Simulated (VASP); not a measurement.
VASP runs on GdN (rock salt) share one base input (PBE GGA, plane waves, VASP's PBE PAW potentials (set 64)) and change the settings named in each case.

### POSCAR
```
GdN
1
    0.0000000000     2.4784340000     2.5299830000
    2.5289030000     0.0000000000     2.5299830000
    2.5289030000     2.4784340000     0.0000000000
Gd N
1 1
Direct
  0.0000000000   0.0000000000   0.0000000000
  0.4885390000   0.5114610000   0.5114610000
```

**KPOINTS**
```
kpoints
0
G
  8 8 8
```

### INCAR
```
ISMEAR  =  0
SIGMA  =  0.05   ! width (eV)
LCHARG  =  .False.
ENCUT  =  520   ! plane-wave cut-off (eV)
LASPH  =  .True.
ALGO  =  Normal
EDIFF  =  1E-6   ! SCF stop (eV)
SYSTEM  =  GdN
LREAL  =  .False.
GGA  =  PE   ! PBE
LWAVE  =  .False.
NELM  =  100   ! most electronic steps
ISIF  =  2   ! forces and stress, cell fixed
LMAXMIX  =  6   ! l cut-off of mixed one-centre charges
PREC  =  Accurate
```

POTCAR, in this order: Gd_3 N (PBE.64 set). Program: vasp_std.

| change | pressure (GPa) | electronic steps |
|---|---|---|
| base run | -3.67 | 13 |
| EDIFF = 1E-2 | -3.16 | 9 |
| EDIFF = 1E-3 | -3.94 | 10 |
| EDIFF = 1E-4 | -3.71 | 11 |
| EDIFF = 1E-5 | -3.70 | 12 |
| EDIFF = 1E-8 | -3.67 | 16 |
 The 4f electrons are frozen in the core of the lanthanide potential, so 4f levels, which can set the real gap, and their magnetism are missing.

Left out are runs that ran out of time, are held back, or changed the cell or the kind of run, fixed moments of cells without a moment, rows past the twelfth, gaps on odd meshes, pressures of charged cells and columns that move by less than the noise.

The compound is GdN in the rock salt structure. The cell was not relaxed at this level, it is distorted from the ideal structure.
